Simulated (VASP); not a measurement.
Calculation: optB88-vdW, VASP's PBE PAW potentials (set 64) (plane waves; VASP 6.6.1).

Input for VASP

**INCAR**
```
LWAVE = .FALSE.
SYSTEM = SnS2
SIGMA = 0.05   ! width (eV)
LREAL = .FALSE.   ! projection in real space or not
LMAXMIX = 4   ! l cut-off of mixed one-centre charges
ISIF = 4
PARAM1 = 0.1833333333
AGGAC = 0.0
EDIFF = 1E-7   ! SCF stop (eV)
ISMEAR = 0
PARAM2 = 0.22
LUSE_VDW = .TRUE.
ALGO = Normal   ! blocked Davidson
GGA = BO
PREC = Accurate
LASPH = .TRUE.   ! aspherical one-centre terms
NELM = 100
ENCUT = 520
LCHARG = .FALSE.
IBRION = 2   ! conjugate gradients
NSW = 30
EDIFFG = -0.01
```

File KPOINTS:
```
Automatic
0
gamma
7 7 4
```

POSCAR:
```
SnS2
1
    1.8919618477    -3.2769743420     0.0000000000
    1.8919618477     3.2769743420     0.0000000000
    0.0000000000     0.0000000000     6.0464067182
Sn S
1 2
Direct
  0.0000000000   0.0000000000   0.0000000000
  0.3333330000   0.6666670000   0.2501266411
  0.6666670000   0.3333330000   0.7498733589
```

POTCAR, in this order: Sn_d S (PBE.64 set). Program: vasp_std.

Output of the run:

**OSZICAR**
```
       N       E                     dE             d eps       ncg     rms          rms(c)
DAV:   1     0.207564540933E+03    0.20756E+03   -0.12633E+04   963   0.176E+03
DAV:   2     0.149200007988E+02   -0.19264E+03   -0.18964E+03  1073   0.403E+02
DAV:   3    -0.660346393918E+01   -0.21523E+02   -0.20871E+02  1204   0.123E+02
DAV:   4    -0.736455662417E+01   -0.76109E+00   -0.76033E+00  1195   0.243E+01
DAV:   5    -0.738680383493E+01   -0.22247E-01   -0.22244E-01  1470   0.411E+00    0.692E+00
DAV:   6    -0.685590762716E+01    0.53090E+00   -0.15705E+00  1423   0.120E+01    0.526E+00
DAV:   7    -0.684969482109E+01    0.62128E-02   -0.23594E-01  1140   0.291E+00    0.225E+00
DAV:   8    -0.685160029992E+01   -0.19055E-02   -0.19763E-02  1245   0.137E+00    0.598E-01
DAV:   9    -0.685205687098E+01   -0.45657E-03   -0.28428E-03  1233   0.454E-01    0.123E-01
DAV:  10    -0.685203392216E+01    0.22949E-04   -0.35171E-04  1283   0.145E-01    0.685E-02
DAV:  11    -0.685207053768E+01   -0.36616E-04   -0.68039E-05  1158   0.654E-02    0.369E-02
DAV:  12    -0.685206855495E+01    0.19827E-05   -0.39664E-06  1296   0.159E-02    0.121E-02
DAV:  13    -0.685206913496E+01   -0.58001E-06   -0.15071E-06  1076   0.120E-02    0.330E-03
DAV:  14    -0.685206915799E+01   -0.23022E-07   -0.71935E-08   875   0.222E-03
   1 F= -.68520692E+01 E0= -.68520692E+01  d E =-.685207E+01
       N       E                     dE             d eps       ncg     rms          rms(c)
DAV:   1    -0.686242497673E+01   -0.10356E-01   -0.10204E+00   952   0.496E+00    0.445E-01
DAV:   2    -0.686675966245E+01   -0.43347E-02   -0.52492E-02  1180   0.166E+00    0.149E-01
DAV:   3    -0.686648502145E+01    0.27464E-03   -0.97172E-04  1217   0.279E-01    0.990E-02
DAV:   4    -0.686638763599E+01    0.97385E-04   -0.60500E-04  1160   0.203E-01    0.336E-02
DAV:   5    -0.686639340823E+01   -0.57722E-05   -0.10236E-04  1093   0.804E-02    0.294E-02
DAV:   6    -0.686639428906E+01   -0.88083E-06   -0.52250E-06  1400   0.283E-02    0.181E-02
DAV:   7    -0.686639415361E+01    0.13545E-06   -0.27625E-06  1065   0.141E-02    0.858E-03
DAV:   8    -0.686639423668E+01   -0.83069E-07   -0.50166E-07  1154   0.528E-03
   2 F= -.68663942E+01 E0= -.68663942E+01  d E =-.143251E-01
       N       E                     dE             d eps       ncg     rms          rms(c)
DAV:   1    -0.686582223966E+01    0.57191E-03   -0.24998E+00   952   0.776E+00    0.748E-01
DAV:   2    -0.687656129972E+01   -0.10739E-01   -0.12967E-01  1172   0.259E+00    0.237E-01
DAV:   3    -0.687587380776E+01    0.68749E-03   -0.24365E-03  1230   0.442E-01    0.156E-01
DAV:   4    -0.687562471669E+01    0.24909E-03   -0.15948E-03  1141   0.331E-01    0.516E-02
DAV:   5    -0.687564001210E+01   -0.15295E-04   -0.28402E-04  1071   0.132E-01    0.452E-02
DAV:   6    -0.687564162308E+01   -0.16110E-05   -0.13414E-05  1357   0.475E-02    0.283E-02
DAV:   7    -0.687564121394E+01    0.40914E-06   -0.75073E-06  1066   0.229E-02    0.122E-02
DAV:   8    -0.687564137779E+01   -0.16385E-06   -0.13313E-06  1229   0.893E-03    0.256E-03
DAV:   9    -0.687564132442E+01    0.53373E-07   -0.20706E-07   717   0.299E-03
   3 F= -.68756413E+01 E0= -.68756413E+01  d E =-.235722E-01
       N       E                     dE             d eps       ncg     rms          rms(c)
DAV:   1    -0.690839461819E+01   -0.32753E-01   -0.15564E+00   952   0.879E+00    0.112E+00
DAV:   2    -0.689246362767E+01    0.15931E-01   -0.99595E-02  1121   0.311E+00    0.564E-01
DAV:   3    -0.688453761391E+01    0.79260E-02   -0.13756E-02  1182   0.987E-01    0.306E-01
DAV:   4    -0.688303885393E+01    0.14988E-02   -0.32094E-03  1234   0.655E-01    0.776E-02
DAV:   5    -0.688298842200E+01    0.50432E-04   -0.51577E-04  1400   0.221E-01    0.396E-02
DAV:   6    -0.688298940122E+01   -0.97921E-06   -0.63362E-05  1163   0.796E-02    0.126E-02
DAV:   7    -0.688299042070E+01   -0.10195E-05   -0.81264E-06  1104   0.263E-02    0.812E-03
DAV:   8    -0.688299049687E+01   -0.76177E-07   -0.37076E-07  1218   0.829E-03
   4 F= -.68829905E+01 E0= -.68829905E+01  d E =-.734917E-02
       N       E                     dE             d eps       ncg     rms          rms(c)
DAV:   1    -0.691656817571E+01   -0.33578E-01   -0.18701E+00   952   0.964E+00    0.123E+00
DAV:   2    -0.689707041651E+01    0.19498E-01   -0.12075E-01  1122   0.339E+00    0.617E-01
DAV:   3    -0.688754350707E+01    0.95269E-02   -0.16630E-02  1181   0.105E+00    0.337E-01
DAV:   4    -0.688569878779E+01    0.18447E-02   -0.38683E-03  1242   0.705E-01    0.837E-02
DAV:   5    -0.688563334856E+01    0.65439E-04   -0.60889E-04  1388   0.243E-01    0.420E-02
DAV:   6    -0.688563421815E+01   -0.86960E-06   -0.75915E-05  1112   0.890E-02    0.143E-02
DAV:   7    -0.688563537427E+01   -0.11561E-05   -0.98459E-06  1137   0.292E-02    0.899E-03
DAV:   8    -0.688563546966E+01   -0.95388E-07   -0.45481E-07  1267   0.930E-03
   5 F= -.68856355E+01 E0= -.68856355E+01  d E =-.999415E-02
```

**OUTCAR**
```
------------------------ aborting loop because EDIFF is reached ----------------------------------------
  FORCE on cell =-STRESS in cart. coord.  units (eV):
  Direction    XX          YY          ZZ          XY          YZ          ZX
  --------------------------------------------------------------------------------------
  Total       -0.5494163     -0.5494163     -0.5773843      0.0000000      0.0000000      0.0000000
  in kB      -11.7408443    -11.7408458    -12.3385128      0.0000000      0.0000000      0.0000000
  external PRESSURE =     -11.9400676 kB  Pullay stress =       0.0000000 kB
  volume of cell :       74.97
      direct lattice vectors                 reciprocal lattice vectors
     1.863694055 -3.228012996 -0.000000000     0.268284378 -0.154894048  0.000000000
     1.863694055  3.228012996  0.000000000     0.268284378  0.154894048 -0.000000000
     0.000000000  0.000000000  6.231217034     0.000000000 -0.000000000  0.160482293
  FREE ENERGIE OF THE ION-ELECTRON SYSTEM (eV)
  ---------------------------------------------------
  free  energy   TOTEN  =        -6.8856354697 eV

  energy  without entropy=       -6.8856354697  energy(sigma->0) =       -6.88563547

 reached required accuracy - stopping structural energy minimisation
```
(Selected blocks of OUTCAR.)

File CONTCAR:
```
SnS2
   1.00000000000000
     1.8636940551626167   -3.2280129960704698   -0.0000000000000001
     1.8636940551626167    3.2280129960704698    0.0000000000000001
     0.0000000000000000    0.0000000000000001    6.2312170341529054
  Sn              S
     1     2
Direct
     1.0000000000000000    0.0000000000000000    0.0000000000000000
     0.3333330000000032    0.6666669999999968    0.2385194120976591
     0.6666669999999968    0.3333330000000032    0.7614805879023409
```

The compound is SnS2 in the 1T layered structure. This cell is one point of a volume scan, at 1.06 of the reference volume. Symmetry was kept, so distortions that lower it aren't found.
